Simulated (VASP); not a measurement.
# Ti2Pb3O7 in VASP: single point with LDA

Aim: the single point of Ti2Pb3O7 with LDA.

Everything below comes from runs of VASP 6.6.1. Logs are shortened: lines on timing, memory, paths and dates and some standing lists are left out, and cuts for length are marked.

## (1) The cell of the first run

The cell holds a slab with vacuum, 12 atoms: a = 3.930 Å, b = 3.930 Å, c = 25.860 Å, α = 90.00°, β = 90.00°, γ = 90.00°.

## (2) Single point, LDA

INCAR

```
SYSTEM = Ti2Pb3O7
PREC = Accurate
ENCUT = 520
EDIFF = 1E-6
ISMEAR = 0
SIGMA = 0.01
LREAL = .FALSE.
LASPH = .TRUE.
NELM = 120
ALGO = Normal
ISIF = 2
LWAVE = .FALSE.
LCHARG = .TRUE.
LDIPOL = .TRUE.
IDIPOL = 3
DIPOL = 0.5 0.5 0.500
LELF = .TRUE.
LVHAR = .TRUE.
LVACPOTAV = .TRUE.
EFIELD = -0.03
NBANDS = 66
GGA_COMPAT = .FALSE.
NELMDL = -8
```

KPOINTS

```
regular mesh
0
G
  8 8 1
  0 0 0
```

POSCAR

```
Ti2Pb3O7
1.0
    3.9300000000      0.0000000000      0.0000000000
    0.0000000000      3.9300000000      0.0000000000
    0.0000000000      0.0000000000     25.8600000000
Pb O Ti
3 7 2
Direct
    0.0000000000      0.0000000000      0.3577569370
    0.0000000000      0.0000000000      0.5000442694
    0.0000000000      0.0000000000      0.6423334379
    0.5000000000      0.5000000000      0.3517234968
    0.0000000000      0.5000000000      0.4239277312
    0.5000000000      0.0000000000      0.4239277312
    0.5000000000      0.5000000000      0.4999785623
    0.0000000000      0.5000000000      0.5760328301
    0.5000000000      0.0000000000      0.5760328301
    0.5000000000      0.5000000000      0.6482440385
    0.5000000000      0.5000000000      0.4225299745
    0.5000000000      0.5000000000      0.5774681610
```

Potentials or basis: VASP PAW LDA potentials, release 64 (Pb_d, O, Ti_sv).

Launch:

```
cat potpaw_LDA.64/Pb_d/POTCAR potpaw_LDA.64/O/POTCAR potpaw_LDA.64/Ti_sv/POTCAR > POTCAR
mpirun -np 1 vasp_std > vasp.out
```

OUTCAR:

```text
SYSTEM = Ti2Pb3O7
   PREC = Accurate
   ENCUT = 520
   EDIFF = 1E-6
   ISMEAR = 0
   LREAL = .FALSE.
   LASPH = .TRUE.
   NELM = 120
   ISIF = 2
   NELMDL = -8

 ion  position               nearest neighbor table
   1  0.000  0.000  0.358-   5 2.61   6 2.61   5 2.61   6 2.61   4 2.78   4 2.78   4 2.78   4 2.78
                            11 3.24  11 3.24  11 3.24  11 3.24   2 3.68
   2  0.000  0.000  0.500-   7 2.78   7 2.78   7 2.78   7 2.78   8 2.78   9 2.78   9 2.78   8 2.78
                             6 2.78   5 2.78   6 2.78   5 2.78  12 3.43  12 3.43  12 3.43  12 3.43
   3  0.000  0.000  0.642-   8 2.61   9 2.61   8 2.61   9 2.61  10 2.78  10 2.78  10 2.78  10 2.78
                            12 3.25  12 3.25  12 3.25  12 3.25   2 3.68
   4  0.500  0.500  0.352-  11 1.83   1 2.78   1 2.78   1 2.78   1 2.78
   5  0.000  0.500  0.424-  11 1.97  11 1.97   1 2.61   1 2.61   2 2.78   2 2.78
   6  0.500  0.000  0.424-  11 1.97  11 1.97   1 2.61   1 2.61   2 2.78   2 2.78
   7  0.500  0.500  0.500-  11 2.00  12 2.00   2 2.78   2 2.78   2 2.78   2 2.78
   8  0.000  0.500  0.576-  12 1.97  12 1.97   3 2.61   3 2.61   2 2.78   2 2.78
   9  0.500  0.000  0.576-  12 1.97  12 1.97   3 2.61   3 2.61   2 2.78   2 2.78
  10  0.500  0.500  0.648-  12 1.83   3 2.78   3 2.78   3 2.78   3 2.78
  11  0.500  0.500  0.423-   4 1.83   5 1.97   6 1.97   6 1.97   5 1.97   7 2.00   1 3.24   1 3.24
                             1 3.24   1 3.24   2 3.43   2 3.43   2 3.43   2 3.43
  12  0.500  0.500  0.577-  10 1.83   9 1.97   8 1.97   9 1.97   8 1.97   7 2.00   3 3.25   3 3.25
                             3 3.25   3 3.25   2 3.43   2 3.43   2 3.43   2 3.43

  LATTYP: Found a simple tetragonal cell.
 ALAT       =     3.9300000000
 C/A-ratio  =     6.5801526718

  Lattice vectors:

 A1 = (   3.9300000000,   0.0000000000,   0.0000000000)
 A2 = (   0.0000000000,   3.9300000000,   0.0000000000)
 A3 = (   0.0000000000,   0.0000000000,  25.8600000000)

Analysis of symmetry for initial positions (statically):
=====================================================================
 Subroutine PRICEL returns:
 Original cell was already a primitive cell.

 Routine SETGRP: Setting up the symmetry group for a
 simple tetragonal supercell.

 Subroutine GETGRP returns: Found  8 space group operations
 (whereof  8 operations were pure point group operations)
 out of a pool of 16 trial point group operations.

The static configuration has the point symmetry C_4v.

Analysis of symmetry for dynamics (positions and initial velocities):
=====================================================================
 An external electric field (EFIELD) may reduce the allowed symmetry operations
 Subroutine PRICEL returns:
 Original cell was already a primitive cell.

 Routine SETGRP: Setting up the symmetry group for a
 simple tetragonal supercell.

 Subroutine GETGRP returns: Found  8 space group operations
 (whereof  8 operations were pure point group operations)
 out of a pool of 16 trial point group operations.

The dynamic configuration has the point symmetry C_4v.

 Subroutine INISYM returns: Found  8 space group operations
 (whereof  8 operations are pure point group operations),
 and found     1 'primitive' translations

----------------------------------------------------------------------------------------

                                     Primitive cell

  volume of cell :     399.4051

  direct lattice vectors                    reciprocal lattice vectors
     3.930000000  0.000000000  0.000000000     0.254452926  0.000000000  0.000000000
     0.000000000  3.930000000  0.000000000     0.000000000  0.254452926  0.000000000
     0.000000000  0.000000000 25.860000000     0.000000000  0.000000000  0.038669760

  length of vectors
     3.930000000  3.930000000 25.860000000     0.254452926  0.254452926  0.038669760

  position of ions in fractional coordinates (direct lattice)
     0.000000000  0.000000000  0.357756937
     0.000000000  0.000000000  0.500044269
     0.000000000  0.000000000  0.642333438
     0.500000000  0.500000000  0.351723497
     0.000000000  0.500000000  0.423927731
     0.500000000  0.000000000  0.423927731
     0.500000000  0.500000000  0.499978562
     0.000000000  0.500000000  0.576032830
     0.500000000  0.000000000  0.576032830
     0.500000000  0.500000000  0.648244039
     0.500000000  0.500000000  0.422529975
     0.500000000  0.500000000  0.577468161

  ion indices of the primitive-cell ions
   primitive index   ion index
                 1           1
                 2           2
                 3           3
                 4           4
                 5           5
                 6           6
                 7           7
                 8           8
                 9           9
                10          10
                11          11
                12          12

----------------------------------------------------------------------------------------

 KPOINTS: regular mesh

Automatic generation of k-mesh.
 Grid dimensions read from file:
 generate k-points for:    8    8    1

 Generating k-lattice:

  Cartesian coordinates                     Fractional coordinates (reciprocal lattice)
     0.031806616  0.000000000  0.000000000     0.125000000  0.000000000  0.000000000
     0.000000000  0.031806616  0.000000000     0.000000000  0.125000000  0.000000000
     0.000000000  0.000000000  0.038669760     0.000000000  0.000000000  1.000000000

  Length of vectors
     0.031806616  0.031806616  0.038669760

  Shift w.r.t. Gamma in fractional coordinates (k-lattice)
     0.000000000  0.000000000  0.000000000

 Subroutine IBZKPT returns following result:
 ===========================================

 Found     15 irreducible k-points:

 Following reciprocal coordinates:
            Coordinates               Weight
  0.000000  0.000000  0.000000      1.000000
  0.125000  0.000000  0.000000      4.000000
  0.250000  0.000000  0.000000      4.000000
  0.375000  0.000000  0.000000      4.000000
  0.500000  0.000000  0.000000      2.000000
  0.125000  0.125000  0.000000      4.000000
  0.250000  0.125000  0.000000      8.000000
  0.375000  0.125000  0.000000      8.000000
  0.500000  0.125000  0.000000      4.000000
  0.250000  0.250000  0.000000      4.000000
  0.375000  0.250000  0.000000      8.000000
  0.500000  0.250000  0.000000      4.000000
  0.375000  0.375000  0.000000      4.000000
  0.500000  0.375000  0.000000      4.000000
  0.500000  0.500000  0.000000      1.000000
   k-points           NKPTS =     15   k-points in BZ     NKDIM =     15   number of bands    NBANDS=     66
   number of dos      NEDOS =    301   number of ions     NIONS =     12
   total plane-waves  NPLWV = 172800
   dimension x,y,z NGX =    30 NGY =   30 NGZ =  192
   dimension x,y,z NGXF=    60 NGYF=   60 NGZF=  384
   ions per type =               3   7   2
   NGX,Y,Z   is equivalent  to a cutoff of  12.69, 12.69, 12.34 a.u.
   NGXF,Y,Z  is equivalent  to a cutoff of  25.38, 25.38, 24.69 a.u.
 SYSTEM =  Ti2Pb3O7
   PREC   = accura    normal or accurate (medium, high low for compatibility)
   ISTART =      0    job   : 0-new  1-cont  2-samecut
   ICHARG =      2    charge: 1-file 2-atom 10-const
   ISPIN  =      1    spin polarized calculation?
   LNONCOLLINEAR =      F non collinear calculations
   LSORBIT =      F    spin-orbit coupling
   LASPH  =      T    aspherical Exc in radial PAW
   ENCUT  =  520.0 eV  38.22 Ry    6.18 a.u.   7.31  7.31 48.08*2*pi/ulx,y,z
   NELM   =    120;   NELMIN=  2; NELMDL= -8     # of ELM steps
   EDIFF  = 0.1E-05   stopping-criterion for ELM
   LREAL  =      F    real-space projection
   EDIFFG = 0.1E-04   stopping-criterion for IOM
   NSW    =      0    number of steps for IOM
   IBRION =     -1    ionic relax: 0-MD 1-quasi-New 2-CG
   NFREE  =      0    steps in history (QN), initial steepest desc. (CG)
   ISIF   =      2    stress and relaxation
   ISYM   =      2    0-nonsym 1-usesym 2-fastsym
   POTIM  = 0.5000    time-step for ionic-motion
   TEBEG  =    0.0;   TEEND  =   0.0 temperature during run
   PSTRESS=    0.0 pullay stress
   NELECT =     108.0000    total number of electrons
   NUPDOWN=      -1.0000    fix difference up-down
   EMIN   =  10.00;   EMAX   =-10.00  energy-range for DOS
   EFERMI =   0.00;   METHOD = LEGACY
   ISMEAR =     0;   SIGMA  =   0.01  broadening in eV -4-tet -1-fermi 0-gaus
   EFERMI_NEDOS =   21; number of points for ismear=-14 and -15
   IALGO  =     38    algorithm
   IMIX   =      4    mixing-type and parameters
     AMIX     =   0.40;   BMIX     =  1.00
     AMIX_MAG =   1.60;   BMIX_MAG =  1.00
  volume/ion in A,a.u.               =      33.28       224.61
  Fermi-wavevector in a.u.,A,eV,Ry     =   1.058632  2.000524 15.248063  1.120701
  Thomas-Fermi vector in A             =   2.193948
   LORBIT       =      0    0 simple, 1 ext, 2 COOP (PROOUT), +10 PAW based schemes
   GGA     = CA    functional components
   LHFCALC =     F    Hartree Fock is set to
   AEXX    =    0.0000 exact exchange contribution
   IVDW    =     0    specifies the selected vdW correction
   LEPSILON=     F    determine dielectric tensor
   LRPA    =     F    only Hartree local field effects (RPA)
 non-spin polarized calculation
 Gauss-broadening in eV      SIGMA  =   0.01
  energy-cutoff  :      520.00
  volume of cell :      399.41
 maximum number of plane-waves:     10857
 NGX is ok and might be reduce to    30
   NGX = 15   NGY = 15   NGZ = 97

 number of electron     107.9999970 magnetization

 dipolmoment           0.000000      0.000000     -0.025803 electrons x Angstroem

 Free energy of the ion-electron system (eV)
  ---------------------------------------------------
  ext. energy  EPLUGINS =         0.00000000
  ---------------------------------------------------
  free energy    TOTEN  =       -94.55103688 eV

  energy without entropy =      -94.55103688  energy(sigma->0) =      -94.55103688

 E-fermi :  -0.6610     XC(G=0):  -5.1164

 val. band max:       -0.7612115551   @ k =   0.5000   0.0000   0.0000
 cond. band min:       0.7653571722   @ k =   0.0000   0.0000   0.0000
 fundamental gap:      1.5265687273
 Fermi energy:        -0.6609999011

 k-point     1 :       0.0000    0.0000    0.0000
  band No.  band energies     occupation
      1     -56.6368      2.00000
      2     -56.6355      2.00000
      3     -33.3596      2.00000
      4     -33.3596      2.00000
      5     -33.3580      2.00000
      6     -33.3580      2.00000
[... 58 lines left out ...]
     65       4.0691      0.00000
     66       4.4282      0.00000

 k-point     2 :       0.1250    0.0000    0.0000
  band No.  band energies     occupation
      1     -56.6366      2.00000
      2     -56.6353      2.00000
      3     -33.3707      2.00000
      4     -33.3690      2.00000
      5     -33.3592      2.00000
      6     -33.3575      2.00000
[... 58 lines left out ...]
     65       4.0703      0.00000
     66       4.5656      0.00000

 k-point     3 :       0.2500    0.0000    0.0000
  band No.  band energies     occupation
      1     -56.6360      2.00000
      2     -56.6347      2.00000
      3     -33.3972      2.00000
      4     -33.3954      2.00000
      5     -33.3581      2.00000
      6     -33.3565      2.00000
[... 817 lines left out ...]
     65       4.3972      0.00000
     66       4.6799      0.00000

 k-point    15 :       0.5000    0.5000    0.0000
  band No.  band energies     occupation
      1     -56.6336      2.00000
      2     -56.6324      2.00000
      3     -33.4305      2.00000
      4     -33.4305      2.00000
      5     -33.4287      2.00000
      6     -33.4287      2.00000
[... 58 lines left out ...]
     65       4.6843      0.00000
     66       4.6844      0.00000

------------------------ aborting loop because EDIFF is reached ----------------------------------------

  FORCE on cell =-STRESS in cart. coord.  units (eV):
  Direction    XX          YY          ZZ          XY          YZ          ZX
  --------------------------------------------------------------------------------------
  -------------------------------------------------------------------------------------
  Total       -5.5366774     -5.5366774      0.7762658      0.0000000      0.0000000      0.0000000
  in kB      -22.2098783    -22.2098783      3.1139198      0.0000000      0.0000000      0.0000000
  external PRESSURE =     -13.7686122 kB  Pullay stress =       0.0000000 kB

 VOLUME and BASIS-vectors are now :
 -----------------------------------------------------------------------------
  energy-cutoff  :      520.00
  volume of cell :      399.41
      direct lattice vectors                 reciprocal lattice vectors
     3.930000000  0.000000000  0.000000000     0.254452926  0.000000000  0.000000000
     0.000000000  3.930000000  0.000000000     0.000000000  0.254452926  0.000000000
     0.000000000  0.000000000 25.860000000     0.000000000  0.000000000  0.038669760

 POSITION                                       TOTAL-FORCE (eV/Angst)
 -----------------------------------------------------------------------------------
      0.00000      0.00000      9.25159         0.000000      0.000000     -0.046884
      0.00000      0.00000     12.93114         0.000000      0.000000     -0.000535
      0.00000      0.00000     16.61074         0.000000      0.000000      0.047071
      1.96500      1.96500      9.09557        -0.000000     -0.000000     -0.143345
      0.00000      1.96500     10.96277         0.000000      0.000000      0.003172
      1.96500      0.00000     10.96277         0.000000      0.000000      0.003172
      1.96500      1.96500     12.92945         0.000000      0.000000      0.000493
      0.00000      1.96500     14.89621         0.000000      0.000000     -0.002888
      1.96500      0.00000     14.89621         0.000000      0.000000     -0.002888
      1.96500      1.96500     16.76359         0.000000     -0.000000      0.143703
      1.96500      1.96500     10.92663         0.000000     -0.000000      0.110220
      1.96500      1.96500     14.93333         0.000000     -0.000000     -0.111290
 -----------------------------------------------------------------------------------
    total drift:                                0.000000      0.000000     -0.000103

  FREE ENERGIE OF THE ION-ELECTRON SYSTEM (eV)
  ---------------------------------------------------
  free  energy   TOTEN  =       -94.5510368795 eV

  energy  without entropy=      -94.5510368795  energy(sigma->0) =      -94.55103688

 vacuum level on the upper side and lower side of the slab         4.601         4.313
```

It took 14 min on 1 thread of AMD EPYC 7R13 (Zen 3), shared host; peak memory 0.51 GiB.

What came out:

| Quantity | Value |
| --- | --- |
| Free energy | -94.5510 eV |
| Largest force | 0.144 eV/Å |
| Band gap on the k mesh | 1.53 eV (least direct gap 1.96 eV) |

Forces in eV/Å, atoms in the order of the input:
```
Pb   0.000  0.000 -0.047
Pb   0.000  0.000 -0.001
Pb   0.000  0.000  0.047
O    0.000  0.000 -0.143
O    0.000  0.000  0.003
O    0.000  0.000  0.003
O    0.000  0.000  0.000
O    0.000  0.000 -0.003
O    0.000  0.000 -0.003
O    0.000  0.000  0.144
Ti   0.000  0.000  0.110
Ti   0.000  0.000 -0.111
```

Levels at points of the mesh, in eV from the valence-band top:
| k point | band 51 | band 52 | band 53 | band 54 | band 55 | band 56 | band 57 | band 58 |
| --- | --- | --- | --- | --- | --- | --- | --- | --- |
| (0.00, 0.00, 0.00) | -1.11 | -1.11 | -0.65 | -0.43 | 1.53 | 1.53 | 1.97 | 2.65 |
| (0.50, 0.00, 0.00) | -0.85 | -0.36 | -0.31 | 0.00 | 2.48 | 2.66 | 3.19 | 3.25 |
| (0.50, 0.50, 0.00) | -0.93 | -0.91 | -0.46 | -0.46 | 3.31 | 3.31 | 3.55 | 3.56 |

Caveat: spin-orbit coupling is left out, which moves the levels of the heavy elements.
